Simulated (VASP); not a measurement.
# YP (Pm-3m) in VASP: a series of runs, part 2 of 3

VASP 6.6.1. Earlier steps stand in the parts before.

**3. Single point, PBE**

This run uses another cell than the first one, of 20.95 Å³/atom.

Contents of INCAR:

```
SYSTEM = YP
ALGO = Normal
EDIFF = 1E-6
ENCUT = 500
GGA = PE
GGA_COMPAT = .False.
ISIF = 2
ISMEAR = -1
LASPH = .True.
LCHARG = .False.
LREAL = .False.
LWAVE = .False.
NBANDS = 15
NELM = 120
PREC = Accurate
SIGMA = 0.02
```

Contents of KPOINTS:

```
k-points
0
Gamma
  6 6 6
  0 0 0
```

Contents of POSCAR:

```
YP
1.0
    3.4733916473      0.0000000000      0.0000000000
    0.0000000000      3.4733916473      0.0000000000
    0.0000000000      0.0000000000      3.4733916473
Y P
1 1
Direct
    0.0000000000      0.0000000000      0.0000000000
    0.5000000000      0.5000000000      0.5000000000
```

Potentials or basis: VASP PAW PBE potentials, release 64 (Y_sv, P).

Run with:

```
$ cat potpaw_PBE.64/Y_sv/POTCAR potpaw_PBE.64/P/POTCAR > POTCAR
$ mpirun -np 1 vasp_std > vasp.out
```

OUTCAR:

```text
SYSTEM = YP
   EDIFF = 1E-6
   ENCUT = 500
   GGA = PE
   ISIF = 2
   ISMEAR = -1
   LASPH = .True.
   LREAL = .False.
   NELM = 120
   PREC = Accurate

 ion  position               nearest neighbor table
   1  0.000  0.000  0.000-   2 3.01   2 3.01   2 3.01   2 3.01   2 3.01   2 3.01   2 3.01   2 3.01

   2  0.500  0.500  0.500-   1 3.01   1 3.01   1 3.01   1 3.01   1 3.01   1 3.01   1 3.01   1 3.01

  LATTYP: Found a simple cubic cell.
 ALAT       =     3.4733916473

  Lattice vectors:

 A1 = (   3.4733916473,   0.0000000000,   0.0000000000)
 A2 = (   0.0000000000,   3.4733916473,   0.0000000000)
 A3 = (   0.0000000000,   0.0000000000,   3.4733916473)

Analysis of symmetry for initial positions (statically):
=====================================================================
 Subroutine PRICEL returns:
 Original cell was already a primitive cell.

 Routine SETGRP: Setting up the symmetry group for a
 simple cubic supercell.

 Subroutine GETGRP returns: Found 48 space group operations
 (whereof 48 operations were pure point group operations)
 out of a pool of 48 trial point group operations.

The static configuration has the point symmetry O_h .

Analysis of symmetry for dynamics (positions and initial velocities):
=====================================================================
 Subroutine PRICEL returns:
 Original cell was already a primitive cell.

 Routine SETGRP: Setting up the symmetry group for a
 simple cubic supercell.

 Subroutine GETGRP returns: Found 48 space group operations
 (whereof 48 operations were pure point group operations)
 out of a pool of 48 trial point group operations.

The dynamic configuration has the point symmetry O_h .

 Subroutine INISYM returns: Found 48 space group operations
 (whereof 48 operations are pure point group operations),
 and found     1 'primitive' translations

----------------------------------------------------------------------------------------
[... 116 lines left out ...]
   IVDW    =     0    specifies the selected vdW correction
   LEPSILON=     F    determine dielectric tensor
   LRPA    =     F    only Hartree local field effects (RPA)
 non-spin polarized calculation
  energy-cutoff  :      500.00
  volume of cell :       41.90
 maximum number of plane-waves:      1081
 NGX is ok and might be reduce to    28
   NGX = 13   NGY = 13   NGZ = 13

 number of electron      16.0000000 magnetization

 Free energy of the ion-electron system (eV)
  ---------------------------------------------------
  ext. energy  EPLUGINS =         0.00000000
  ---------------------------------------------------
  free energy    TOTEN  =       -13.99411869 eV

  energy without entropy =      -13.99329638  energy(sigma->0) =      -13.99370754

 E-fermi :   5.8376     XC(G=0): -10.5598

 val. band max:        5.7110931404   @ k =   0.3333   0.3333   0.0000
 cond. band min:       5.8885712403   @ k =   0.5000   0.5000   0.1667
 fundamental gap:      0.1774780999
 Fermi energy:         5.8376382175

 k-point     1 :       0.0000    0.0000    0.0000
  band No.  band energies     occupation
      1     -37.0775      2.00000
      2     -16.8902      2.00000
      3     -16.8902      2.00000
      4     -16.8902      2.00000
      5      -5.4343      2.00000
      6       4.9203      2.00000
      7       4.9203      2.00000
      8       5.9624      0.00390
      9       5.9624      0.00390
     10       5.9624      0.00390
     11       9.7497      0.00000
     12       9.7497      0.00000
     13       9.7497      0.00000
     14       9.9105      0.00000
[... 329 lines left out ...]
      2     -17.1942      2.00000
      3     -17.1942      2.00000
      4     -17.1942      2.00000
      5      -2.2919      2.00000
      6       1.5061      2.00000
      7       1.5061      2.00000
      8       1.5061      2.00000
      9       9.9115      0.00000
     10       9.9115      0.00000
     11       9.9115      0.00000
     12      11.7636      0.00000
     13      11.7636      0.00000
     14      13.0041      0.00000
     15      13.0041      0.00000

------------------------ aborting loop because EDIFF is reached ----------------------------------------

  FORCE on cell =-STRESS in cart. coord.  units (eV):
  Direction    XX          YY          ZZ          XY          YZ          ZX
  --------------------------------------------------------------------------------------
  -------------------------------------------------------------------------------------
  Total       -0.0227305     -0.0227305     -0.0227305      0.0000000      0.0000000      0.0000000
  in kB       -0.8690763     -0.8690763     -0.8690763      0.0000000      0.0000000      0.0000000
  external PRESSURE =      -0.8690763 kB  Pullay stress =       0.0000000 kB

 VOLUME and BASIS-vectors are now :
 -----------------------------------------------------------------------------
  energy-cutoff  :      500.00
  volume of cell :       41.90
      direct lattice vectors                 reciprocal lattice vectors
     3.473391647  0.000000000  0.000000000     0.287903036  0.000000000  0.000000000
     0.000000000  3.473391647  0.000000000     0.000000000  0.287903036  0.000000000
     0.000000000  0.000000000  3.473391647     0.000000000  0.000000000  0.287903036

 POSITION                                       TOTAL-FORCE (eV/Angst)
 -----------------------------------------------------------------------------------
      0.00000      0.00000      0.00000         0.000000      0.000000      0.000000
      1.73670      1.73670      1.73670         0.000000      0.000000      0.000000
 -----------------------------------------------------------------------------------
    total drift:                               -0.000000      0.000000      0.000000

  FREE ENERGIE OF THE ION-ELECTRON SYSTEM (eV)
  ---------------------------------------------------
  free  energy   TOTEN  =       -13.9941186908 eV

  energy  without entropy=      -13.9932963827  energy(sigma->0) =      -13.99370754
```

OSZICAR:

```text
N       E                     dE             d eps       ncg     rms          rms(c)
DAV:   1     0.426155142376E+02    0.42616E+02   -0.74334E+03   600   0.974E+02
DAV:   2    -0.130159642514E+02   -0.55631E+02   -0.50981E+02   817   0.192E+02
DAV:   3    -0.153648926769E+02   -0.23489E+01   -0.23262E+01   844   0.297E+01
DAV:   4    -0.154254415105E+02   -0.60549E-01   -0.60542E-01   721   0.497E+00
DAV:   5    -0.154269268510E+02   -0.14853E-02   -0.14853E-02   827   0.636E-01    0.236E+01
DAV:   6    -0.140367753850E+02    0.13902E+01   -0.14961E+00   656   0.801E+00    0.196E+01
DAV:   7    -0.139985023023E+02    0.38273E-01   -0.29749E-01   891   0.332E+00    0.101E+01
DAV:   8    -0.139953679021E+02    0.31344E-02   -0.57621E-02   733   0.132E+00    0.502E-01
DAV:   9    -0.139942021131E+02    0.11658E-02   -0.45396E-03   741   0.372E-01    0.273E-01
DAV:  10    -0.139941344273E+02    0.67686E-04   -0.67835E-04   600   0.233E-01    0.115E-01
DAV:  11    -0.139941192295E+02    0.15198E-04   -0.77041E-05   642   0.732E-02    0.543E-02
DAV:  12    -0.139941180907E+02    0.11388E-05   -0.42110E-06   826   0.158E-02    0.150E-02
DAV:  13    -0.139941186908E+02   -0.60012E-06   -0.61842E-07   364   0.589E-03
   1 F= -.13994119E+02 E0= -.13993708E+02  d E =-.822308E-03
```

stdout:

```text
POSCAR found type information on POSCAR Y P
 POSCAR found :  2 types and       2 ions
 scaLAPACK will be used
 LDA part: xc-table for (Slater+PW92), standard interpolation
 POSCAR, INCAR and KPOINTS ok, starting setup
 FFT: planning ... GRIDC
 FFT: planning ... GRID_SOFT
 FFT: planning ... GRID
 WAVECAR not read
 entering main loop
```

It took 8.2 s on 1 thread of Intel Xeon 6975P-C (Granite Rapids), shared host; peak memory 0.16 GiB.

Results:

```
Free energy            : -13.9941 eV
Pressure               : -0.1 GPa
Band gap on the k mesh : zero (bands 8 and 9 overlap by 0.33 eV)
```

Levels at points of the mesh, in eV from the Fermi level:
```tsv
k point	band 5	band 6	band 7	band 8	band 9	band 10	band 11	band 12
(0.00, 0.00, 0.00)	-11.27	-0.92	-0.92	0.12	0.12	0.12	3.91	3.91
(0.50, 0.00, 0.00)	-9.63	-5.38	-1.02	-1.02	0.20	4.46	5.02	5.21
(0.50, 0.50, 0.00)	-9.51	-3.10	-3.10	-0.71	1.11	1.94	1.94	2.87
(0.50, 0.50, 0.50)	-8.13	-4.33	-4.33	-4.33	4.07	4.07	4.07	5.93
```

Caveat: the structure was generated, so it needn't be the stable form of YP; semilocal functionals underestimate gaps, and a narrow one can read as zero.

**4. Single point, PBE (20.32 Å³/atom)**

This run uses another cell than the first one, of 20.32 Å³/atom.

Contents of INCAR:

```
  PREC = Accurate
  ENCUT = 500
  EDIFF = 1E-6
  ISMEAR = -1
  SIGMA = 0.02
  LREAL = F
  LASPH = T
  NELM = 120
  ALGO = Normal
  ISIF = 2
  LWAVE = F
  LCHARG = F
  GGA = PE
  NBANDS = 15
  GGA_COMPAT = F
```

Contents of KPOINTS:

```
regular mesh
0
Gamma
  6 6 6
```

Contents of POSCAR:

```
YP
1.0
    3.4383044843      0.0000000000      0.0000000000
    0.0000000000      3.4383044843      0.0000000000
    0.0000000000      0.0000000000      3.4383044843
Y P
1 1
Direct
    0.0000000000      0.0000000000      0.0000000000
    0.5000000000      0.5000000000      0.5000000000
```

Run with:

```
$ cat potpaw_PBE.64/Y_sv/POTCAR potpaw_PBE.64/P/POTCAR > POTCAR
$ mpirun -np 1 vasp_std > vasp.out
```

It took 7.4 s on 1 thread of Intel Xeon 6975P-C (Granite Rapids), shared host; peak memory 0.16 GiB.

It converged, with:

```yaml
Free_energy: -13.9835 eV
Pressure: 2.8 GPa
Band_gap_on_the_k_mesh: zero (bands 8 and 9 overlap by 0.36 eV)
```

Levels at points of the mesh, in eV from the Fermi level:
```
           k point  band 5  band 6  band 7  band 8  band 9  band 10  band 11  band 12
(0.00, 0.00, 0.00)  -11.41   -0.99   -0.99    0.16    0.16     0.16     4.02     4.02
(0.50, 0.00, 0.00)   -9.67   -5.49   -1.05   -1.05    0.18     4.60     5.17     5.19
(0.50, 0.50, 0.00)   -9.60   -3.13   -3.13   -0.73    1.16     1.95     1.95     3.01
(0.50, 0.50, 0.50)   -8.12   -4.47   -4.47   -4.47    4.20     4.20     4.20     6.14
```

Caveat: the structure was generated, so it needn't be the stable form of YP; semilocal functionals underestimate gaps, and a narrow one can read as zero.

**5. Single point, PBE (21.58 Å³/atom)**

This run uses another cell than the first one, of 21.58 Å³/atom.

Contents of INCAR:

```
PREC = Accurate
ENCUT = 500
EDIFF = 1E-6
ISMEAR = -1
SIGMA = 0.02
LREAL = F
LASPH = T
NELM = 120
ALGO = Normal
ISIF = 2
LWAVE = F
LCHARG = F
GGA = PE
NBANDS = 15
GGA_COMPAT = F
```

Contents of KPOINTS:

```
Automatic mesh
0
Gamma
  6 6 6
```

Contents of POSCAR:

```
YP
1.0
    3.5077839003      0.0000000000      0.0000000000
    0.0000000000      3.5077839003      0.0000000000
    0.0000000000      0.0000000000      3.5077839003
Y P
1 1
Direct
    0.0000000000      0.0000000000      0.0000000000
    0.5000000000      0.5000000000      0.5000000000
```

Run with:

```
$ cat potpaw_PBE.64/Y_sv/POTCAR potpaw_PBE.64/P/POTCAR > POTCAR
$ mpirun -np 1 vasp_std > vasp.out
```

Run time: 8 s. Hardware: 1 thread of Intel Xeon 6975P-C (Granite Rapids), shared host; peak memory 0.17 GiB.

Results (log left out):

| Item | Value |
| --- | --- |
| Free energy | -13.9840 eV |
| Pressure | -2.5 GPa |
| Band gap on the k mesh | zero (bands 8 and 9 overlap by 0.32 eV) |

Levels at points of the mesh, in eV from the Fermi level:
```
           k point  band 4  band 5  band 6  band 7  band 8  band 9  band 10  band 11  band 12  band 13
(0.00, 0.00, 0.00)  -22.82  -11.14   -0.85   -0.85    0.09    0.09     0.09     3.76     3.81     3.81
(0.50, 0.00, 0.00)  -22.78   -9.59   -5.27   -0.99   -0.99    0.22     4.33     4.85     5.24     5.93
(0.50, 0.50, 0.00)  -22.75   -9.44   -3.05   -3.05   -0.69    1.06     1.92     1.92     2.75     5.58
(0.50, 0.50, 0.50)  -23.10   -8.14   -4.20   -4.20   -4.20    3.96     3.96     3.96     5.72     5.72
```

Caveat: the structure was generated, so it needn't be the stable form of YP; semilocal functionals underestimate gaps, and a narrow one can read as zero.

[end of part 2 of 3]

The gap in the log of VASP goes by the Fermi energy; the results here count the filled bands.